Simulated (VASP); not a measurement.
# CaCl4 (I-4m2) in VASP: further runs

CaCl4 is run at these levels: LDA; tasks: single point.

Program: VASP 6.6.1. These are calculated values, not measurements. Logs are shortened: lines on timing, memory, paths and dates and some standing lists are left out, and cuts for length are marked.

### 1 The cell of the first run

Symmetry: I-4m2, No. 119, tetragonal system. The conventional cell has a = 5.317 Å, b = 5.317 Å, c = 8.324 Å, α = 90.00°, β = 90.00°, γ = 90.00°. Ca (site symmetry -4m2) has 6 Cl at 2.66 Å within 3.5 Å. Cl (site symmetry 2mm) has 1 Ca at 2.66 Å and 5 Cl at 2.99 to 3.13 Å within 3.5 Å. Cl (site symmetry 2mm) has 2 Ca at 2.66 Å and 4 Cl at 2.99 to 3.13 Å within 3.5 Å.

### 2 Single point, LDA (mode frozen in, largest shift 0.14 Å)

File INCAR:

```
SYSTEM = CaCl4
  PREC = Accurate
  ENCUT = 520
  EDIFF = 1E-7
  ISMEAR = 1
  SIGMA = 0.2
  LREAL = .False.
  LASPH = .True.
  NELM = 100
  ALGO = Normal
  ISIF = 2
  LWAVE = .False.
  LCHARG = .False.
  GGA = CA
  NBANDS = 27
```

File KPOINTS:

```
regular mesh
0
Gamma
  12 12 12
  0 0 0
```

File POSCAR:

```
CaCl4
1.0
   -2.6586673364      2.6586673364      4.1622433419
    2.6586673364     -2.6586673364      4.1622433419
    2.6586673364      2.6586673364     -4.1622433419
Ca Cl
1 4
Direct
    0.0000000000      0.0000000000      0.0000000000
    0.3192346376      0.3192346376      0.0000000000
    0.6807653624      0.6807653624      0.0000000000
    0.5168178538      0.0168178538      0.5000000000
   -0.0168178538      0.4831821462      0.5000000000
```

Potentials or basis: VASP PAW LDA potentials, release 64 (Ca_sv, Cl).

The run is started by

```bash
$ cat potpaw_LDA.64/Ca_sv/POTCAR potpaw_LDA.64/Cl/POTCAR > POTCAR
$ mpirun -np 1 vasp_std > vasp.out
```

OUTCAR:

```text
SYSTEM = CaCl4
   PREC = Accurate
   ENCUT = 520
   EDIFF = 1E-7
   ISMEAR = 1
   LREAL = .False.
   LASPH = .True.
   NELM = 100
   ISIF = 2
   GGA = CA

 ion  position               nearest neighbor table
   1  0.000  0.000  0.000-   2 2.66   3 2.66   4 2.66   5 2.66   4 2.66   5 2.66
   2  0.319  0.319  0.000-   1 2.66
   3  0.681  0.681  0.000-   1 2.66
   4  0.517  0.017  0.500-   1 2.66   1 2.66
   5  0.983  0.483  0.500-   1 2.66   1 2.66

  LATTYP: Found a body centered tetragonal cell.
 ALAT       =     5.3173346728
 C/A-ratio  =     1.5655374724

  Lattice vectors:

 A1 = (  -2.6586673364,   2.6586673364,   4.1622433419)
 A2 = (   2.6586673364,  -2.6586673364,   4.1622433419)
 A3 = (   2.6586673364,   2.6586673364,  -4.1622433419)

Analysis of symmetry for initial positions (statically):
=====================================================================
 Subroutine PRICEL returns:
 Original cell was already a primitive cell.

 Routine SETGRP: Setting up the symmetry group for a
 body centered tetragonal supercell.

 Subroutine GETGRP returns: Found  8 space group operations
 (whereof  8 operations were pure point group operations)
 out of a pool of 16 trial point group operations.

The static configuration has the point symmetry D_2d.

Analysis of symmetry for dynamics (positions and initial velocities):
=====================================================================
 Subroutine PRICEL returns:
 Original cell was already a primitive cell.

 Routine SETGRP: Setting up the symmetry group for a
 body centered tetragonal supercell.

 Subroutine GETGRP returns: Found  8 space group operations
 (whereof  8 operations were pure point group operations)
 out of a pool of 16 trial point group operations.

The dynamic configuration has the point symmetry D_2d.

 Subroutine INISYM returns: Found  8 space group operations
 (whereof  8 operations are pure point group operations),
 and found     1 'primitive' translations

----------------------------------------------------------------------------------------

                                     Primitive cell

  volume of cell :     117.6835

  direct lattice vectors                    reciprocal lattice vectors
    -2.658667336  2.658667336  4.162243342     0.000000000  0.188064145  0.120127527
     2.658667336 -2.658667336  4.162243342     0.188064145  0.000000000  0.120127527
     2.658667336  2.658667336 -4.162243342     0.188064145  0.188064145  0.000000000

  length of vectors
     5.609036784  5.609036784  5.609036784     0.223156325  0.223156325  0.265962865

  position of ions in fractional coordinates (direct lattice)
     0.000000000  0.000000000  0.000000000
     0.319234638  0.319234638  0.000000000
     0.680765362  0.680765362  0.000000000
     0.516817854  0.016817854  0.500000000
     0.983182146  0.483182146  0.500000000

  ion indices of the primitive-cell ions
   primitive index   ion index
                 1           1
                 2           2
                 3           3
                 4           4
                 5           5

----------------------------------------------------------------------------------------

 KPOINTS: regular mesh

Automatic generation of k-mesh.
 Grid dimensions read from file:
 generate k-points for:   12   12   12

 Generating k-lattice:

  Cartesian coordinates                     Fractional coordinates (reciprocal lattice)
     0.000000000  0.015672012  0.010010627     0.083333333 -0.000000000  0.000000000
     0.015672012  0.000000000  0.010010627    -0.000000000  0.083333333  0.000000000
     0.015672012  0.015672012  0.000000000     0.000000000  0.000000000  0.083333333

  Length of vectors
     0.018596360  0.018596360  0.022163572

  Shift w.r.t. Gamma in fractional coordinates (k-lattice)
     0.000000000  0.000000000  0.000000000

 Subroutine IBZKPT returns following result:
 ===========================================

 Found    163 irreducible k-points:

 Following reciprocal coordinates:
            Coordinates               Weight
  0.000000  0.000000  0.000000      1.000000
  0.083333 -0.000000  0.000000      8.000000
  0.166667  0.000000 -0.000000      8.000000
  0.250000 -0.000000  0.000000      8.000000
  0.333333 -0.000000  0.000000      8.000000
  0.416667 -0.000000  0.000000      8.000000
[... 16 lines left out ...]
  0.500000  0.166667 -0.000000     16.000000
 -0.416667  0.166667 -0.000000     16.000000
 [... further k-points ...]
   k-points           NKPTS =    163   k-points in BZ     NKDIM =    163   number of bands    NBANDS=     27
   number of dos      NEDOS =    301   number of ions     NIONS =      5
   total plane-waves  NPLWV =  74088
   dimension x,y,z NGX =    42 NGY =   42 NGZ =   42
   dimension x,y,z NGXF=    84 NGYF=   84 NGZF=   84
   ions per type =               1   4
   NGX,Y,Z   is equivalent  to a cutoff of  12.45, 12.45, 12.45 a.u.
   NGXF,Y,Z  is equivalent  to a cutoff of  24.90, 24.90, 24.90 a.u.
 SYSTEM =  CaCl4
   PREC   = accura    normal or accurate (medium, high low for compatibility)
   ISTART =      0    job   : 0-new  1-cont  2-samecut
   ICHARG =      2    charge: 1-file 2-atom 10-const
   ISPIN  =      1    spin polarized calculation?
   LNONCOLLINEAR =      F non collinear calculations
   LSORBIT =      F    spin-orbit coupling
   LASPH  =      T    aspherical Exc in radial PAW
   ENCUT  =  520.0 eV  38.22 Ry    6.18 a.u.  10.43 10.43 10.43*2*pi/ulx,y,z
   NELM   =    100;   NELMIN=  2; NELMDL= -5     # of ELM steps
   EDIFF  = 0.1E-06   stopping-criterion for ELM
   LREAL  =      F    real-space projection
   EDIFFG = 0.1E-05   stopping-criterion for IOM
   NSW    =      0    number of steps for IOM
   IBRION =     -1    ionic relax: 0-MD 1-quasi-New 2-CG
   NFREE  =      0    steps in history (QN), initial steepest desc. (CG)
   ISIF   =      2    stress and relaxation
   ISYM   =      2    0-nonsym 1-usesym 2-fastsym
   POTIM  = 0.5000    time-step for ionic-motion
   TEBEG  =    0.0;   TEEND  =   0.0 temperature during run
   PSTRESS=    0.0 pullay stress
   NELECT =      38.0000    total number of electrons
   NUPDOWN=      -1.0000    fix difference up-down
   EMIN   =  10.00;   EMAX   =-10.00  energy-range for DOS
   EFERMI =   0.00;   METHOD = LEGACY
   ISMEAR =     1;   SIGMA  =   0.20  broadening in eV -4-tet -1-fermi 0-gaus
   EFERMI_NEDOS =   21; number of points for ismear=-14 and -15
   IALGO  =     38    algorithm
   IMIX   =      4    mixing-type and parameters
     AMIX     =   0.40;   BMIX     =  1.00
     AMIX_MAG =   1.60;   BMIX_MAG =  1.00
  volume/ion in A,a.u.               =      23.54       158.83
  Fermi-wavevector in a.u.,A,eV,Ry     =   1.123132  2.122412 17.162742  1.261426
  Thomas-Fermi vector in A             =   2.259797
   LORBIT       =      0    0 simple, 1 ext, 2 COOP (PROOUT), +10 PAW based schemes
   GGA     = CA    functional components
   LHFCALC =     F    Hartree Fock is set to
   AEXX    =    0.0000 exact exchange contribution
   IVDW    =     0    specifies the selected vdW correction
   LEPSILON=     F    determine dielectric tensor
   LRPA    =     F    only Hartree local field effects (RPA)
 non-spin polarized calculation
 Methfessel and Paxton  Order N= 1 SIGMA  =   0.20
  energy-cutoff  :      520.00
  volume of cell :      117.68
 maximum number of plane-waves:      3194
 NGX is ok and might be reduce to    42
   NGX = 21   NGY = 21   NGZ = 21

 number of electron      37.9999999 magnetization

 Free energy of the ion-electron system (eV)
  ---------------------------------------------------
  ext. energy  EPLUGINS =         0.00000000
  ---------------------------------------------------
  free energy    TOTEN  =       -16.44177513 eV

  energy without entropy =      -16.41801884  energy(sigma->0) =      -16.43385637

 E-fermi :   0.9195     XC(G=0):  -9.4198

 val. band max:        0.9182415004   @ k =  -0.2500   0.0833   0.0000
 cond. band min:       0.9244718829   @ k =  -0.3333   0.5000   0.0833
 fundamental gap:      0.0062303825
 Fermi energy:         0.9195080553

 k-point     1 :       0.0000    0.0000    0.0000
  band No.  band energies     occupation
      1     -37.1942      2.00000
      2     -18.6003      2.00000
      3     -18.6003      2.00000
      4     -18.5594      2.00000
      5     -13.5216      2.00000
      6     -12.6113      2.00000
[... 19 lines left out ...]
     26       8.0570      0.00000
     27       9.4891      0.00000

 k-point     2 :       0.0833   -0.0000    0.0000
  band No.  band energies     occupation
      1     -37.1941      2.00000
      2     -18.6041      2.00000
      3     -18.6003      2.00000
      4     -18.5598      2.00000
      5     -13.4977      2.00000
      6     -12.6103      2.00000
[... 19 lines left out ...]
     26       8.1227      0.00000
     27       9.5508      0.00000

 k-point     3 :       0.1667    0.0000   -0.0000
  band No.  band energies     occupation
      1     -37.1941      2.00000
      2     -18.6146      2.00000
      3     -18.6003      2.00000
      4     -18.5606      2.00000
      5     -13.4285      2.00000
      6     -12.6111      2.00000
[... 19 lines left out ...]
     26       8.3086      0.00000
     27       9.7329      0.00000

 k-point     4 :       0.2500   -0.0000    0.0000
  band No.  band energies     occupation
      1     -37.1940      2.00000
      2     -18.6289      2.00000
      3     -18.6003      2.00000
      4     -18.5616      2.00000
      5     -13.3214      2.00000
      6     -12.6240      2.00000
[... 19 lines left out ...]
     26       8.5730      0.00000
     27      10.0320      0.00000
[... 516 lines left out ...]
      4     -18.5638      2.00000
      5     -12.9454      2.00000
      6     -12.7108      2.00000
[... 19 lines left out ...]
     26       9.4869      0.00000
     27      10.0569      0.00000

 k-point    23 :       0.5000    0.1667   -0.0000
  band No.  band energies     occupation
      1     -37.1937      2.00000
      2     -18.6565      2.00000
      3     -18.6142      2.00000
      4     -18.5635      2.00000
      5     -12.9300      2.00000
      6     -12.7263      2.00000
[... 19 lines left out ...]
     26       9.4325      0.00000
     27       9.9212      0.00000

 k-point    24 :      -0.4167    0.1667   -0.0000
  band No.  band energies     occupation
      1     -37.1937      2.00000
      2     -18.6527      2.00000
      3     -18.6142      2.00000
      4     -18.5627      2.00000
      5     -13.0424      2.00000
      6     -12.6615      2.00000
[... 19 lines left out ...]
     26       9.0945      0.00000
     27      10.1383      0.00000

 [... further k-points ...]
[... 5 lines left out ...]
  --------------------------------------------------------------------------------------
  -------------------------------------------------------------------------------------
  Total       -0.0052419     -0.0052419      0.1313843      0.0000000      0.0000000      0.0000000
  in kB       -0.0713653     -0.0713653      1.7887040      0.0000000      0.0000000      0.0000000
  external PRESSURE =       0.5486578 kB  Pullay stress =       0.0000000 kB

 VOLUME and BASIS-vectors are now :
 -----------------------------------------------------------------------------
  energy-cutoff  :      520.00
  volume of cell :      117.68
      direct lattice vectors                 reciprocal lattice vectors
    -2.658667336  2.658667336  4.162243342     0.000000000  0.188064145  0.120127527
     2.658667336 -2.658667336  4.162243342     0.188064145  0.000000000  0.120127527
     2.658667336  2.658667336 -4.162243342     0.188064145  0.188064145  0.000000000

 POSITION                                       TOTAL-FORCE (eV/Angst)
 -----------------------------------------------------------------------------------
      0.00000      0.00000      0.00000         0.000000     -0.000000      0.000000
      0.00000      0.00000      2.65746         0.000000     -0.000000      0.033642
      0.00000      0.00000      5.66702         0.000000     -0.000000     -0.033642
      0.00000      2.65867      0.14000        -0.000000      0.000000      0.184702
      0.00000      2.65867      4.02224        -0.000000      0.000000     -0.184702
 -----------------------------------------------------------------------------------
    total drift:                                0.000000     -0.000000      0.000000

  FREE ENERGIE OF THE ION-ELECTRON SYSTEM (eV)
  ---------------------------------------------------
  free  energy   TOTEN  =       -16.4417751332 eV

  energy  without entropy=      -16.4180188398  energy(sigma->0) =      -16.43385637
```

Run time: 8.1 min. Hardware: 1 thread of Intel Xeon Platinum 8488C (Sapphire Rapids), shared host; peak memory 0.51 GiB.

What came out:

- Free energy: -16.4418 eV
- Pressure: 0.1 GPa
- Largest force: 0.185 eV/Å
- Band gap on the k mesh: zero (band 19 reaches 1.30 eV, above the bottom of band 20 at 0.78 eV)

Forces on the atoms (eV/Å):
```
Ca   0.000  0.000  0.000
Cl   0.000  0.000  0.034
Cl   0.000  0.000 -0.034
Cl   0.000  0.000  0.185
Cl   0.000  0.000 -0.185
```

Levels at points of the mesh, in eV from the Fermi level:
```
           k point  band 15  band 16  band 17  band 18  band 19  band 20  band 21  band 22  band 23  band 24
(0.00, 0.00, 0.00)    -1.81    -1.61    -1.61     0.13     0.38     0.38     4.55     5.91     5.91     6.04
(0.50, 0.00, 0.00)    -1.22    -1.15    -0.79    -0.67    -0.04     0.11     5.55     6.00     6.32     6.42
(0.50, 0.50, 0.00)    -1.27    -1.07    -0.84    -0.56    -0.29     0.12     6.50     6.56     6.78     7.50
(0.50, 0.50, 0.50)    -1.15    -0.92    -0.92    -0.53     0.17     0.17     4.94     5.45     5.45     6.34
```

Caveat: the cell differs from its parent crystal (mode frozen in, largest shift 0.14 Å).

(Continued in part 2 of 2.)
